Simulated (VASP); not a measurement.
# AgC (Fm-3m) in VASP: relaxation of cell and atoms with LDA

Aim: the relaxation of cell and atoms of AgC with LDA.

Everything below comes from runs of VASP 6.6.1. Logs are shortened: lines on timing, memory, paths and dates and some standing lists are left out, and cuts for length are marked.

## (1) The cell of the first run

It takes space group Fm-3m (No. 225, cubic). Conventional cell: a = 4.527 Å, b = 4.527 Å, c = 4.527 Å, α = 90.00°, β = 90.00°, γ = 90.00°. Within 3.0 Å of Ag (site symmetry m-3m) lie 6 C at 2.26 Å. Within 3.0 Å of C (site symmetry m-3m) lie 6 Ag at 2.26 Å.

## (2) Relaxation of cell and atoms, LDA

The input, INCAR:

```
SYSTEM = AgC
PREC = Accurate
ENCUT = 600
EDIFF = 1E-7
ISMEAR = 0
SIGMA = 0.1
LREAL = .False.
LASPH = .True.
NELM = 100
ALGO = Normal
ISIF = 3
LWAVE = .False.
LCHARG = .False.
GGA = CA
IBRION = 2
NSW = 100
EDIFFG = -0.003
```

The input, KPOINTS:

```
Automatic mesh
0
Gamma
  14 14 14
  0 0 0
```

The input, POSCAR:

```
AgC
1.0
   -2.2635809505      0.0000000000      2.2635809505
    0.0000000000      2.2635809505      2.2635809505
   -2.2635809505      2.2635809505      0.0000000000
Ag C
1 1
Direct
    0.0000000000      0.0000000000      0.0000000000
    0.5000000000      0.5000000000      0.5000000000
```

Potentials or basis: VASP PAW LDA potentials, release 64 (Ag, C).

Command:

```sh
$ cat potpaw_LDA.64/Ag/POTCAR potpaw_LDA.64/C/POTCAR > POTCAR
$ mpirun -np 1 vasp_std > vasp.out
```

OUTCAR:

```text
SYSTEM = AgC
   PREC = Accurate
   ENCUT = 600
   EDIFF = 1E-7
   ISMEAR = 0
   LREAL = .False.
   LASPH = .True.
   NELM = 100
   ISIF = 3
   GGA = CA
   IBRION = 2
   NSW = 100
   EDIFFG = -0.003

 ion  position               nearest neighbor table
   1  0.000  0.000  0.000-   2 2.26   2 2.26   2 2.26   2 2.26   2 2.26   2 2.26
   2  0.500  0.500  0.500-   1 2.26   1 2.26   1 2.26   1 2.26   1 2.26   1 2.26

  LATTYP: Found a face centered cubic cell.
 ALAT       =     4.5271619010

  Lattice vectors:

 A1 = (  -2.2635809505,   0.0000000000,   2.2635809505)
 A2 = (   0.0000000000,   2.2635809505,   2.2635809505)
 A3 = (  -2.2635809505,   2.2635809505,   0.0000000000)

Analysis of symmetry for initial positions (statically):
=====================================================================
 Subroutine PRICEL returns:
 Original cell was already a primitive cell.

 Routine SETGRP: Setting up the symmetry group for a
 face centered cubic supercell.

 Subroutine GETGRP returns: Found 48 space group operations
 (whereof 48 operations were pure point group operations)
 out of a pool of 48 trial point group operations.

The static configuration has the point symmetry O_h .

Analysis of symmetry for dynamics (positions and initial velocities):
=====================================================================
 Subroutine PRICEL returns:
 Original cell was already a primitive cell.

 Routine SETGRP: Setting up the symmetry group for a
 face centered cubic supercell.

 Subroutine GETGRP returns: Found 48 space group operations
 (whereof 48 operations were pure point group operations)
 out of a pool of 48 trial point group operations.

The dynamic configuration has the point symmetry O_h .

 Subroutine INISYM returns: Found 48 space group operations
 (whereof 48 operations are pure point group operations),
 and found     1 'primitive' translations

----------------------------------------------------------------------------------------

                                     Primitive cell

  volume of cell :      23.1963

  direct lattice vectors                    reciprocal lattice vectors
    -2.263580951  0.000000000  2.263580951    -0.220888941 -0.220888941  0.220888941
     0.000000000  2.263580951  2.263580951     0.220888941  0.220888941  0.220888941
    -2.263580951  2.263580951  0.000000000    -0.220888941  0.220888941 -0.220888941

  length of vectors
     3.201186880  3.201186880  3.201186880     0.382590869  0.382590869  0.382590869

  position of ions in fractional coordinates (direct lattice)
     0.000000000  0.000000000  0.000000000
     0.500000000  0.500000000  0.500000000

  ion indices of the primitive-cell ions
   primitive index   ion index
                 1           1
                 2           2

----------------------------------------------------------------------------------------

 KPOINTS: Automatic mesh

Automatic generation of k-mesh.
 Grid dimensions read from file:
 generate k-points for:   14   14   14

 Generating k-lattice:

  Cartesian coordinates                     Fractional coordinates (reciprocal lattice)
    -0.015777782 -0.015777782  0.015777782     0.071428571  0.000000000  0.000000000
     0.015777782  0.015777782  0.015777782     0.000000000  0.071428571  0.000000000
    -0.015777782  0.015777782 -0.015777782     0.000000000  0.000000000  0.071428571

  Length of vectors
     0.027327919  0.027327919  0.027327919

  Shift w.r.t. Gamma in fractional coordinates (k-lattice)
     0.000000000  0.000000000  0.000000000

 Subroutine IBZKPT returns following result:
 ===========================================

 Found    104 irreducible k-points:

 Following reciprocal coordinates:
            Coordinates               Weight
  0.000000  0.000000  0.000000      1.000000
  0.071429  0.000000  0.000000      8.000000
  0.142857  0.000000  0.000000      8.000000
  0.214286  0.000000  0.000000      8.000000
  0.285714  0.000000  0.000000      8.000000
  0.357143  0.000000  0.000000      8.000000
[... 16 lines left out ...]
  0.214286  0.142857  0.000000     24.000000
  0.285714  0.142857  0.000000     24.000000
 [... further k-points ...]
   k-points           NKPTS =    104   k-points in BZ     NKDIM =    104   number of bands    NBANDS=     11
   number of dos      NEDOS =    301   number of ions     NIONS =      2
   total plane-waves  NPLWV =  21952
   dimension x,y,z NGX =    28 NGY =   28 NGZ =   28
   dimension x,y,z NGXF=    56 NGYF=   56 NGZF=   56
   ions per type =               1   1
   NGX,Y,Z   is equivalent  to a cutoff of  14.54, 14.54, 14.54 a.u.
   NGXF,Y,Z  is equivalent  to a cutoff of  29.08, 29.08, 29.08 a.u.
 SYSTEM =  AgC
   PREC   = accura    normal or accurate (medium, high low for compatibility)
   ISTART =      0    job   : 0-new  1-cont  2-samecut
   ICHARG =      2    charge: 1-file 2-atom 10-const
   ISPIN  =      1    spin polarized calculation?
   LNONCOLLINEAR =      F non collinear calculations
   LSORBIT =      F    spin-orbit coupling
   LASPH  =      T    aspherical Exc in radial PAW
   ENCUT  =  600.0 eV  44.10 Ry    6.64 a.u.   6.39  6.39  6.39*2*pi/ulx,y,z
   NELM   =    100;   NELMIN=  2; NELMDL= -5     # of ELM steps
   EDIFF  = 0.1E-06   stopping-criterion for ELM
   LREAL  =      F    real-space projection
   EDIFFG = -.3E-02   stopping-criterion for IOM
   NSW    =    100    number of steps for IOM
   IBRION =      2    ionic relax: 0-MD 1-quasi-New 2-CG
   NFREE  =      1    steps in history (QN), initial steepest desc. (CG)
   ISIF   =      3    stress and relaxation
   ISYM   =      2    0-nonsym 1-usesym 2-fastsym
   POTIM  = 0.5000    time-step for ionic-motion
   TEBEG  =    0.0;   TEEND  =   0.0 temperature during run
   PSTRESS=    0.0 pullay stress
   NELECT =      15.0000    total number of electrons
   NUPDOWN=      -1.0000    fix difference up-down
   EMIN   =  10.00;   EMAX   =-10.00  energy-range for DOS
   EFERMI =   0.00;   METHOD = LEGACY
   ISMEAR =     0;   SIGMA  =   0.10  broadening in eV -4-tet -1-fermi 0-gaus
   EFERMI_NEDOS =   21; number of points for ismear=-14 and -15
   IALGO  =     38    algorithm
   IMIX   =      4    mixing-type and parameters
     AMIX     =   0.40;   BMIX     =  1.00
     AMIX_MAG =   1.60;   BMIX_MAG =  1.00
  volume/ion in A,a.u.               =      11.60        78.27
  Fermi-wavevector in a.u.,A,eV,Ry     =   1.415683  2.675252 27.268214  2.004157
  Thomas-Fermi vector in A             =   2.537096
   LORBIT       =      0    0 simple, 1 ext, 2 COOP (PROOUT), +10 PAW based schemes
   GGA     = CA    functional components
   LHFCALC =     F    Hartree Fock is set to
   AEXX    =    0.0000 exact exchange contribution
   IVDW    =     0    specifies the selected vdW correction
   LEPSILON=     F    determine dielectric tensor
   LRPA    =     F    only Hartree local field effects (RPA)
 conjugate gradient relaxation of ions
 non-spin polarized calculation
 Gauss-broadening in eV      SIGMA  =   0.10
  energy-cutoff  :      600.00
  volume of cell :       23.20
 maximum number of plane-waves:       785
 NGX is ok and might be reduce to    28
   NGX = 13   NGY = 13   NGZ = 13

--------------------------------------- Ionic step        1  -------------------------------------------

 number of electron      15.0000002 magnetization

 Free energy of the ion-electron system (eV)
  ---------------------------------------------------
  ext. energy  EPLUGINS =         0.00000000
  ---------------------------------------------------
  free energy    TOTEN  =        -9.54619960 eV

  energy without entropy =       -9.54218965  energy(sigma->0) =       -9.54419462

------------------------ aborting loop because EDIFF is reached ----------------------------------------

  FORCE on cell =-STRESS in cart. coord.  units (eV):
  Direction    XX          YY          ZZ          XY          YZ          ZX
  --------------------------------------------------------------------------------------
  -------------------------------------------------------------------------------------
  Total       -0.0671976     -0.0671976     -0.0671976      0.0000000      0.0000000      0.0000000
  in kB       -4.6413707     -4.6413707     -4.6413707      0.0000000      0.0000000      0.0000000
  external PRESSURE =      -4.6413707 kB  Pullay stress =       0.0000000 kB
[... 57 lines left out ...]
  energy  without entropy=       -9.5421817630  energy(sigma->0) =       -9.54420259

--------------------------------------- Ionic step        3  -------------------------------------------

 number of electron      15.0000002 magnetization

 Free energy of the ion-electron system (eV)
  ---------------------------------------------------
  ext. energy  EPLUGINS =         0.00000000
  ---------------------------------------------------
  free energy    TOTEN  =        -9.54628772 eV

  energy without entropy =       -9.54226152  energy(sigma->0) =       -9.54427462

 E-fermi :   8.4815     XC(G=0): -12.8866

 val. band max:        8.4437832270   @ k =  -0.2857   0.2143   0.0000
 cond. band min:       8.4907306871   @ k =   0.1429   0.0714   0.0000
 fundamental gap:      0.0469474601
 Fermi energy:         8.4814549267

 k-point     1 :       0.0000    0.0000    0.0000
  band No.  band energies     occupation
      1      -4.6964      2.00000
      2       3.0944      2.00000
      3       3.0944      2.00000
      4       3.0944      2.00000
      5       3.3839      2.00000
      6       3.3839      2.00000
      7       8.9650      0.00000
      8       8.9650      0.00000
      9       8.9650      0.00000
     10      15.1700      0.00000
     11      21.9309      0.00000
[... 309 lines left out ...]
 k-point    24 :       0.2857    0.1429    0.0000
  band No.  band energies     occupation
      1      -3.4397      2.00000
      2       1.9431      2.00000
      3       2.5799      2.00000
      4       2.8576      2.00000
      5       3.4712      2.00000
      6       3.7919      2.00000
      7       7.5853      2.00000
      8       9.3247      0.00000
      9      10.4018      0.00000
     10      17.3116      0.00000
     11      19.7864      0.00000

 [... further k-points ...]

------------------------ aborting loop because EDIFF is reached ----------------------------------------

  FORCE on cell =-STRESS in cart. coord.  units (eV):
  Direction    XX          YY          ZZ          XY          YZ          ZX
  --------------------------------------------------------------------------------------
  -------------------------------------------------------------------------------------
  Total       -0.0003504     -0.0003504     -0.0003504      0.0000000     -0.0000000      0.0000000
  in kB       -0.0242652     -0.0242652     -0.0242652      0.0000000     -0.0000000      0.0000000
  external PRESSURE =      -0.0242652 kB  Pullay stress =       0.0000000 kB
[... 17 lines left out ...]
  FREE ENERGIE OF THE ION-ELECTRON SYSTEM (eV)
  ---------------------------------------------------
  free  energy   TOTEN  =        -9.5462877221 eV

  energy  without entropy=       -9.5422615194  energy(sigma->0) =       -9.54427462

 reached required accuracy - stopping structural energy minimisation
```

Wall time 83 s (1 thread of Intel Xeon 8259CL, shared host); peak memory 0.17 GiB.

Results:

```yaml
Free_energy: -9.5463 eV
Relaxed_volume: 11.57 Å³/atom
Relaxed_cell: a = 3.198 Å, b = 3.198 Å, c = 3.198 Å, α = 60.00°, β = 60.00°, γ = 60.00°
Space_group_after_relaxing_to_0.1_Å: Fm-3m (No. 225)
Energy_gained_by_relaxing: 0.0 meV/atom
Ionic_steps: 3
Pressure_after_relaxing: 0.0 GPa
Band_gap_on_the_k_mesh: zero (an odd number of electrons rules out a gap without spin polarisation)
```

Final structure:
```cif
data_structure
_symmetry_space_group_name_H-M 'P 1'
_symmetry_Int_Tables_number 1
_cell_length_a 3.1984
_cell_length_b 3.1984
_cell_length_c 3.1984
_cell_angle_alpha 60.000
_cell_angle_beta 60.000
_cell_angle_gamma 60.000
_cell_volume 23.14
loop_
_atom_site_label
_atom_site_type_symbol
_atom_site_fract_x
_atom_site_fract_y
_atom_site_fract_z
_atom_site_occupancy
Ag1 Ag 0.00000 0.00000 0.00000 1
C1 C 0.50000 0.50000 0.50000 1
```

Caveat: an odd number of electrons without spin polarisation forces a metal; a magnetic or distorted state may lie lower.

The gap in the log of VASP goes by the Fermi energy; the results here count the filled bands.